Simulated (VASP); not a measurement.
Input for VASP

KPOINTS:
```
Automatic mesh
0
Gamma
16 16 16
0 0 0
```

INCAR:
```
LREAL = .FALSE.   # projection in real space or not
ISPIN = 2   # spin-polarised
LORBIT = 10
ISIF = 2   # forces and stress, cell fixed
ISMEAR = 1   # Methfessel-Paxton
LASPH = .TRUE.
NELM = 100   # most electronic steps
MAGMOM = 2.2
LCHARG = .FALSE.
ALGO = Normal   # blocked Davidson
PREC = Accurate
ENCUT = 480
EDIFF = 1E-7   # SCF stop (eV)
SIGMA = 0.1   # width (eV)
SYSTEM = Fe
GGA = PE
LWAVE = .FALSE.
LMAXMIX = 4
```

**POSCAR**
```
Fe
1
   -1.3872214985     1.4155321413     1.3872214985
    1.4438427841    -1.4155321413     1.4438427841
    1.3872214985     1.4155321413    -1.3872214985
Fe
1
Direct
  0.0000000000   0.0000000000   0.0000000000
```

POTCAR, in this order: Fe (PBE.64 set). Program: vasp_std.

Question: Translate this PBE calculation to the unnamed code.

Answer: One equivalent input (not run):
Unnamed-code input:
```yaml
crystal:
  lattice:
    - [-1.3872215, 1.4155321, 1.3872215]
    - [1.4438428, -1.4155321, 1.4438428]
    - [1.3872215, 1.4155321, -1.3872215]
  atoms:
    - { symbol: Fe, position: [0.0000000, 0.0000000, 0.0000000], spin: 2.2 }
kpoints:
  mp_grid: { grid: [16, 16, 16] }
hamiltonian:
  xc: pbe
  pseudopotentials: { kind: paw }
magnetization: { spin_polarized: true }
scf:
  occupations: { method: methfessel_paxton, width: 0.1 }
  max_iter: 100
output: { forces: true, stress: true, eigenvalues: true }
```
What does not carry over: each code has its own PAW files, so the cut-off isn't converted (ENCUT is set for VASP's; basis.ecutwfc is left out, and the unnamed code then takes the one that its files recommend); the unnamed code stops its SCF on the density residual and VASP on the energy change (EDIFF).

The compound is Fe in the bcc structure. This cell was strained or had an atom moved on purpose.
